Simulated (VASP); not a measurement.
A run of VASP 6.6.1 is set up as follows.

File INCAR:

```
  AGGAC = 0.0
  ALGO = Normal
  EDIFF = 1E-6
  ENCUT = 520
  GGA = MK
  ISIF = 2
  ISMEAR = -1
  ISPIN = 2
  LASPH = T
  LCHARG = T
  LELF = T
  LMAXMIX = 4
  LORBIT = 11
  LREAL = F
  LUSE_VDW = T
  LVACPOTAV = T
  LVHAR = T
  LWAVE = F
  MAGMOM = 1 1 1 1 1 0 0
  NBANDS = 42
  NELM = 150
  PARAM1 = 0.1234
  PARAM2 = 0.711357
  PREC = Accurate
  SIGMA = 0.05
  ZAB_VDW = -1.8867
```

Contents of KPOINTS:

```
k-points
0
Gamma
  12 12 1
```

Contents of POSCAR:

```
Ni5C2
1.0
    2.4920000000      0.0000000000      0.0000000000
   -1.2460000000      2.1581353062      0.0000000000
    0.0000000000      0.0000000000     24.3360000000
Ni C
5 2
Direct
    0.0000000000      0.0000000000      0.2670940171
    0.3333333333      0.6666666667      0.3506738988
    0.6666666667      0.3333333333      0.4342537804
    0.0000000000      0.0000000000      0.5178336621
    0.3333333333      0.6666666667      0.6014135437
    0.3333333333      0.6666666667      0.7329059829
    0.6666666667      0.3333333333      0.7329059829
```

Potentials or basis: VASP PAW PBE potentials, release 64 (Ni, C).

Run with:

```bash
$ cat potpaw_PBE.64/Ni/POTCAR potpaw_PBE.64/C/POTCAR > POTCAR
$ mpirun -np 1 vasp_std > vasp.out
```

What does it give for the site moments?

Ni +0.67, +0.69, +0.66; C -0.00, +0.01 μB.

Estimate the largest force.

0.304 eV/Å.

Forces on the atoms (eV/Å):
```
Ni   0.000  0.000  0.304
Ni   0.000  0.000 -0.109
Ni   0.000  0.000  0.006
Ni   0.000  0.000  0.102
Ni   0.000  0.000 -0.278
C    0.000  0.000 -0.038
C    0.000  0.000  0.012
```

Caveat: the PAW data sets were made with another functional, which shifts forces and pressure a little.

Time and hardware: the rev-vdW-DF2 single point behind this (7 atoms in its input) took 11 min on one MPI rank of Intel Xeon 6975P-C (Granite Rapids). The host was shared with other jobs, which can slow a run.
